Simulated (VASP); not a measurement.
A run of VASP 6.6.1 is set up as follows.

The input INCAR:

```
SYSTEM = BaCu
ALGO = Fast
EDIFF = 1E-7
ENCUT = 520
GGA = CA
ISIF = 2
ISMEAR = -1
LASPH = .True.
LCHARG = .False.
LMAXMIX = 4
LREAL = .False.
LWAVE = .False.
NELM = 60
PREC = Accurate
SIGMA = 0.05
```

File KPOINTS:

```
k-points
0
Gamma
  8 8 8
  0 0 0
```

Contents of POSCAR:

```
BaCu
1.0
    0.0000000000      2.9875659200      2.9875659200
    2.9875659200      0.0000000000      2.9875659200
    2.9875659200      2.9875659200      0.0000000000
Ba Cu
1 1
Direct
    0.0000000000      0.0000000000      0.0000000000
    0.5000000000      0.5000000000      0.5000000000
```

The input KPOINTS_OPT:

```
path GXWKGLUWLK,UX
10
line-mode
reciprocal
 0.0000000000  0.0000000000  0.0000000000  G
 0.5000000000  0.0000000000  0.5000000000  X

 0.5000000000  0.0000000000  0.5000000000  X
 0.5000000000  0.2500000000  0.7500000000  W

 0.5000000000  0.2500000000  0.7500000000  W
 0.3750000000  0.3750000000  0.7500000000  K

 0.3750000000  0.3750000000  0.7500000000  K
 0.0000000000  0.0000000000  0.0000000000  G

 0.0000000000  0.0000000000  0.0000000000  G
 0.5000000000  0.5000000000  0.5000000000  L

 0.5000000000  0.5000000000  0.5000000000  L
 0.6250000000  0.2500000000  0.6250000000  U

 0.6250000000  0.2500000000  0.6250000000  U
 0.5000000000  0.2500000000  0.7500000000  W

 0.5000000000  0.2500000000  0.7500000000  W
 0.5000000000  0.5000000000  0.5000000000  L

 0.5000000000  0.5000000000  0.5000000000  L
 0.3750000000  0.3750000000  0.7500000000  K

 0.6250000000  0.2500000000  0.6250000000  U
 0.5000000000  0.0000000000  0.5000000000  X
```

Potentials or basis: VASP PAW LDA potentials, release 64 (Ba_sv, Cu).

Command:

```bash
$ cat potpaw_LDA.64/Ba_sv/POTCAR potpaw_LDA.64/Cu/POTCAR > POTCAR
$ mpirun -np 1 vasp_std > vasp.out
```

(1) What does it give for the pressure?

(2) Estimate the band gap along the path.

## Answers

(1) 7.2 GPa.

(2) none (metal or under the smearing width).

Caveat: spin-orbit coupling is left out, which moves the levels of the heavy elements.

The LDA band structure behind this (2 atoms in its input) took 75 s on one MPI rank of Intel Xeon Platinum 8488C (Sapphire Rapids). The host was shared with other jobs.
